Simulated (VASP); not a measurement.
# LaHg (Cmcm) in VASP: relaxation of shape and atoms at fixed volume with PBEsol

Aim: the relaxation of shape and atoms at fixed volume of LaHg with PBEsol.

All numbers are computed with VASP 6.6.1; they aren't measurements. Logs are shortened: lines on timing, memory, paths and dates and some standing lists are left out, and cuts for length are marked.

## (1) The structure

It takes space group Cmcm (No. 63, orthorhombic). Conventional cell: a = 3.788 Å, b = 12.179 Å, c = 4.874 Å, α = 90.00°, β = 90.00°, γ = 90.00°. La (site symmetry m2m) has 7 Hg at 3.22 to 3.35 Å as nearest neighbours. Hg (site symmetry m2m) has 2 Hg at 3.05 Å and 7 La at 3.22 to 3.35 Å as nearest neighbours.

The cell comes from a database or a generator and needn't be the stable form of this composition.

## (2) Relaxation of shape and atoms at fixed volume, PBEsol

Contents of INCAR:

```
SYSTEM = LaHg
PREC = Accurate
ENCUT = 600
EDIFF = 1E-6
ISMEAR = 0
SIGMA = 0.05
LREAL = .False.
LASPH = .True.
NELM = 100
ALGO = Normal
ISIF = 4
LWAVE = .False.
LCHARG = .False.
GGA = PS
IBRION = 2
NSW = 60
EDIFFG = -0.01
```

Contents of KPOINTS:

```
Automatic mesh
0
Gamma
  8 8 8
  0 0 0
```

Contents of POSCAR:

```
LaHg
1.0
    1.8939334013     -6.0897160873      0.0000000000
    1.8939334013      6.0897160873      0.0000000000
    0.0000000000      0.0000000000      4.8735079817
La Hg
2 2
Direct
    0.8499131782      0.1500868218      0.2500000000
    0.1500868218      0.8499131782      0.7500000000
    0.5751119803      0.4248880197      0.2500000000
    0.4248880197      0.5751119803      0.7500000000
```

Potentials or basis: VASP PAW PBE potentials, release 64 (La, Hg).

Run with:

```console
> cat potpaw_PBE.64/La/POTCAR potpaw_PBE.64/Hg/POTCAR > POTCAR
> mpirun -np 1 vasp_std > vasp.out
```

OUTCAR:

```text
SYSTEM = LaHg
   PREC = Accurate
   ENCUT = 600
   EDIFF = 1E-6
   ISMEAR = 0
   LREAL = .False.
   LASPH = .True.
   NELM = 100
   ISIF = 4
   GGA = PS
   IBRION = 2
   NSW = 60
   EDIFFG = -0.01

 ion  position               nearest neighbor table
   1  0.850  0.150  0.250-   4 3.22   4 3.22   4 3.22   4 3.22   3 3.33   3 3.33   3 3.35
   2  0.150  0.850  0.750-   3 3.22   3 3.22   3 3.22   3 3.22   4 3.33   4 3.33   4 3.35
   3  0.575  0.425  0.250-   4 3.05   4 3.05   2 3.22   2 3.22   2 3.22   2 3.22   1 3.33   1 3.33
                             1 3.35
   4  0.425  0.575  0.750-   3 3.05   3 3.05   1 3.22   1 3.22   1 3.22   1 3.22   2 3.33   2 3.33
                             2 3.35

  LATTYP: Found a base centered orthorhombic cell.
 ALAT       =     3.7878668026
 B/A-ratio  =     3.2153802679
 C/A-ratio  =     1.2866101781

  Lattice vectors:

 A1 = (   1.8939334013,  -6.0897160873,   0.0000000000)
 A2 = (   1.8939334013,   6.0897160873,   0.0000000000)
 A3 = (   0.0000000000,   0.0000000000,   4.8735079817)

Analysis of symmetry for initial positions (statically):
=====================================================================
 Subroutine PRICEL returns:
 Original cell was already a primitive cell.

 Routine SETGRP: Setting up the symmetry group for a
 base centered orthorhombic supercell.

 Subroutine GETGRP returns: Found  8 space group operations
 (whereof  4 operations were pure point group operations)
 out of a pool of  8 trial point group operations.

The static configuration has the point symmetry C_2h.
 The point group associated with its full space group is D_2h.

Analysis of symmetry for dynamics (positions and initial velocities):
=====================================================================
 Subroutine PRICEL returns:
 Original cell was already a primitive cell.

 Routine SETGRP: Setting up the symmetry group for a
 base centered orthorhombic supercell.

 Subroutine GETGRP returns: Found  8 space group operations
 (whereof  4 operations were pure point group operations)
 out of a pool of  8 trial point group operations.

The dynamic configuration has the point symmetry C_2h.
 The point group associated with its full space group is D_2h.

 Subroutine INISYM returns: Found  8 space group operations
 (whereof  4 operations are pure point group operations),
 and found     1 'primitive' translations

----------------------------------------------------------------------------------------

                                     Primitive cell

  volume of cell :     112.4174

  direct lattice vectors                    reciprocal lattice vectors
     1.893933401 -6.089716087  0.000000000     0.264000835 -0.082105634  0.000000000
     1.893933401  6.089716087  0.000000000     0.264000835  0.082105634  0.000000000
     0.000000000  0.000000000  4.873507982     0.000000000  0.000000000  0.205191005

  length of vectors
     6.377430968  6.377430968  4.873507982     0.276473825  0.276473825  0.205191005

  position of ions in fractional coordinates (direct lattice)
     0.849913178  0.150086822  0.250000000
     0.150086822  0.849913178  0.750000000
     0.575111980  0.424888020  0.250000000
     0.424888020  0.575111980  0.750000000

  ion indices of the primitive-cell ions
   primitive index   ion index
                 1           1
                 2           2
                 3           3
                 4           4

----------------------------------------------------------------------------------------

 KPOINTS: Automatic mesh

Automatic generation of k-mesh.
 Grid dimensions read from file:
 generate k-points for:    8    8    8

 Generating k-lattice:

  Cartesian coordinates                     Fractional coordinates (reciprocal lattice)
     0.033000104 -0.010263204  0.000000000     0.125000000  0.000000000  0.000000000
     0.033000104  0.010263204  0.000000000     0.000000000  0.125000000  0.000000000
     0.000000000  0.000000000  0.025648876     0.000000000  0.000000000  0.125000000

  Length of vectors
     0.034559228  0.034559228  0.025648876

  Shift w.r.t. Gamma in fractional coordinates (k-lattice)
     0.000000000  0.000000000  0.000000000

 Subroutine IBZKPT returns following result:
 ===========================================

 Found    105 irreducible k-points:

 Following reciprocal coordinates:
            Coordinates               Weight
  0.000000  0.000000  0.000000      1.000000
  0.125000  0.000000  0.000000      4.000000
  0.250000  0.000000  0.000000      4.000000
  0.375000  0.000000  0.000000      4.000000
  0.500000  0.000000  0.000000      2.000000
  0.125000  0.125000  0.000000      2.000000
[... 16 lines left out ...]
  0.125000  0.000000  0.125000      8.000000
  0.250000  0.000000  0.125000      8.000000
 [... further k-points ...]
   k-points           NKPTS =    105   k-points in BZ     NKDIM =    105   number of bands    NBANDS=     27
   number of dos      NEDOS =    301   number of ions     NIONS =      4
   total plane-waves  NPLWV = 116640
   dimension x,y,z NGX =    54 NGY =   54 NGZ =   40
   dimension x,y,z NGXF=   108 NGYF=  108 NGZF=   80
   ions per type =               2   2
   NGX,Y,Z   is equivalent  to a cutoff of  14.08, 14.08, 13.64 a.u.
   NGXF,Y,Z  is equivalent  to a cutoff of  28.15, 28.15, 27.29 a.u.
 SYSTEM =  LaHg
   PREC   = accura    normal or accurate (medium, high low for compatibility)
   ISTART =      0    job   : 0-new  1-cont  2-samecut
   ICHARG =      2    charge: 1-file 2-atom 10-const
   ISPIN  =      1    spin polarized calculation?
   LNONCOLLINEAR =      F non collinear calculations
   LSORBIT =      F    spin-orbit coupling
   LASPH  =      T    aspherical Exc in radial PAW
   ENCUT  =  600.0 eV  44.10 Ry    6.64 a.u.  12.74 12.74  9.73*2*pi/ulx,y,z
   NELM   =    100;   NELMIN=  2; NELMDL= -5     # of ELM steps
   EDIFF  = 0.1E-05   stopping-criterion for ELM
   LREAL  =      F    real-space projection
   EDIFFG = -.1E-01   stopping-criterion for IOM
   NSW    =     60    number of steps for IOM
   IBRION =      2    ionic relax: 0-MD 1-quasi-New 2-CG
   NFREE  =      1    steps in history (QN), initial steepest desc. (CG)
   ISIF   =      4    stress and relaxation
   ISYM   =      2    0-nonsym 1-usesym 2-fastsym
   POTIM  = 0.5000    time-step for ionic-motion
   TEBEG  =    0.0;   TEEND  =   0.0 temperature during run
   PSTRESS=    0.0 pullay stress
   NELECT =      46.0000    total number of electrons
   NUPDOWN=      -1.0000    fix difference up-down
   EMIN   =  10.00;   EMAX   =-10.00  energy-range for DOS
   EFERMI =   0.00;   METHOD = LEGACY
   ISMEAR =     0;   SIGMA  =   0.05  broadening in eV -4-tet -1-fermi 0-gaus
   EFERMI_NEDOS =   21; number of points for ismear=-14 and -15
   IALGO  =     38    algorithm
   IMIX   =      4    mixing-type and parameters
     AMIX     =   0.40;   BMIX     =  1.00
     AMIX_MAG =   1.60;   BMIX_MAG =  1.00
  volume/ion in A,a.u.               =      28.10       189.66
  Fermi-wavevector in a.u.,A,eV,Ry     =   1.215392  2.296757 20.098216  1.477177
  Thomas-Fermi vector in A             =   2.350780
   LORBIT       =      0    0 simple, 1 ext, 2 COOP (PROOUT), +10 PAW based schemes
   GGA     = PS    functional components
   LHFCALC =     F    Hartree Fock is set to
   AEXX    =    0.0000 exact exchange contribution
   IVDW    =     0    specifies the selected vdW correction
   LEPSILON=     F    determine dielectric tensor
   LRPA    =     F    only Hartree local field effects (RPA)
 conjugate gradient relaxation of ions
 non-spin polarized calculation
 Gauss-broadening in eV      SIGMA  =   0.05
  energy-cutoff  :      600.00
  volume of cell :      112.42
 maximum number of plane-waves:      3780
 NGX is ok and might be reduce to    54
   NGX = 25   NGY = 25   NGZ = 19

--------------------------------------- Ionic step        1  -------------------------------------------

 number of electron      46.0000001 magnetization

 Free energy of the ion-electron system (eV)
  ---------------------------------------------------
  ext. energy  EPLUGINS =         0.00000000
  ---------------------------------------------------
  free energy    TOTEN  =       -13.88391375 eV

  energy without entropy =      -13.87954357  energy(sigma->0) =      -13.88172866

------------------------ aborting loop because EDIFF is reached ----------------------------------------

  FORCE on cell =-STRESS in cart. coord.  units (eV):
  Direction    XX          YY          ZZ          XY          YZ          ZX
  --------------------------------------------------------------------------------------
  -------------------------------------------------------------------------------------
  Total        0.8347894      0.9881382      1.0481507      0.0000000      0.0000000      0.0000000
  in kB       11.8974554     14.0829889     14.9382897      0.0000000      0.0000000      0.0000000
  external PRESSURE =      13.6395780 kB  Pullay stress =       0.0000000 kB
[... 289 lines left out ...]
  energy  without entropy=      -13.8811187125  energy(sigma->0) =      -13.88329664

--------------------------------------- Ionic step        9  -------------------------------------------

 number of electron      46.0000001 magnetization

 Free energy of the ion-electron system (eV)
  ---------------------------------------------------
  ext. energy  EPLUGINS =         0.00000000
  ---------------------------------------------------
  free energy    TOTEN  =       -13.88559181 eV

  energy without entropy =      -13.88129993  energy(sigma->0) =      -13.88344587

 E-fermi :   6.6486     XC(G=0): -10.5536

 val. band max:        6.6394254929   @ k =  -0.2500   0.2500   0.3750
 cond. band min:       6.6617079044   @ k =   0.5000   0.2500   0.2500
 fundamental gap:      0.0222824115
 Fermi energy:         6.6485870057

 k-point     1 :       0.0000    0.0000    0.0000
  band No.  band energies     occupation
      1     -26.2703      2.00000
      2     -26.1807      2.00000
      3     -10.2253      2.00000
      4     -10.1570      2.00000
      5      -9.7806      2.00000
      6      -9.7660      2.00000
[... 709 lines left out ...]
     26       7.6372      0.00000
     27       8.0593      0.00000

 [... further k-points ...]
[... 5 lines left out ...]
  --------------------------------------------------------------------------------------
  -------------------------------------------------------------------------------------
  Total        0.7953151      0.7663501      0.7782988      0.0000000      0.0000000      0.0000000
  in kB       11.3348665     10.9220560     11.0923491      0.0000000      0.0000000      0.0000000
  external PRESSURE =      11.1164239 kB  Pullay stress =       0.0000000 kB
[... 19 lines left out ...]
  FREE ENERGIE OF THE ION-ELECTRON SYSTEM (eV)
  ---------------------------------------------------
  free  energy   TOTEN  =       -13.8855918134 eV

  energy  without entropy=      -13.8812999330  energy(sigma->0) =      -13.88344587

 reached required accuracy - stopping structural energy minimisation
```

Run time: 34 min. Hardware: 1 thread of AMD EPYC 9R45 (Zen 5), shared host; peak memory 0.64 GiB.

What came out:

| Item | Value |
| --- | --- |
| Free energy | -13.8856 eV |
| Energy gained by relaxing | 0.4 meV/atom |
| Ionic steps | 9 |
| Pressure after relaxing | 1.1 GPa |
| Largest force after relaxing | 0.007 eV/Å |
| Band gap on the k mesh | none (metal or under the smearing width) |

Forces in eV/Å, atoms in the order of the input:
```
La   0.000  0.005  0.000
La   0.000 -0.005  0.000
Hg   0.000  0.007  0.000
Hg   0.000 -0.007  0.000
```

Step by step:
| step | energy change (eV) | largest force (eV/Å) | pressure (GPa) | volume (Å³) |
| --- | --- | --- | --- | --- |
| 1 | 0.0000 | 0.0582 | 1.36 | 112.42 |
| 2 | -0.0006 | 0.0402 | 1.32 | 112.42 |
| 3 | -0.0011 | 0.0211 | 1.26 | 112.42 |
| 4 | -0.0011 | 0.0368 | 1.14 | 112.42 |
| 5 | -0.0013 | 0.0216 | 1.21 | 112.42 |
| 6 | -0.0013 | 0.0245 | 1.19 | 112.42 |
| 7 | -0.0015 | 0.0236 | 1.17 | 112.42 |
| 8 | -0.0016 | 0.0234 | 1.13 | 112.42 |
| 9 | -0.0017 | 0.0072 | 1.11 | 112.42 |

Final structure:
```
La Hg
1.0
     1.87681   -6.12169    0.00000
     1.87681    6.12169    0.00000
     0.00000    0.00000    4.89230
La Hg
2 2
Direct
  0.84859 0.15141 0.25000
  0.15141 0.84859 0.75000
  0.57483 0.42517 0.25000
  0.42517 0.57483 0.75000
```

Levels at points of the mesh, in eV from the Fermi level:
| k point | band 21 | band 22 | band 23 | band 24 | band 25 | band 26 |
| --- | --- | --- | --- | --- | --- | --- |
| (0.00, 0.00, 0.00) | -0.64 | -0.47 | -0.24 | 0.66 | 1.09 | 1.47 |
| (0.50, 0.00, 0.00) | -1.90 | -1.38 | -1.24 | -0.18 | 0.11 | 0.90 |
| (0.50, 0.50, 0.00) | -1.38 | -0.53 | -0.36 | -0.12 | 0.89 | 1.47 |
| (0.00, 0.00, 0.50) | -1.15 | -1.15 | 0.22 | 0.22 | 1.40 | 1.40 |
| (0.50, 0.00, 0.50) | -0.97 | -0.97 | -0.43 | -0.43 | 0.62 | 0.62 |
| (0.50, 0.50, 0.50) | -2.01 | -2.01 | 0.35 | 0.35 | 1.43 | 1.43 |

Caveat: the PAW data sets were made with another functional, which shifts forces and pressure a little.
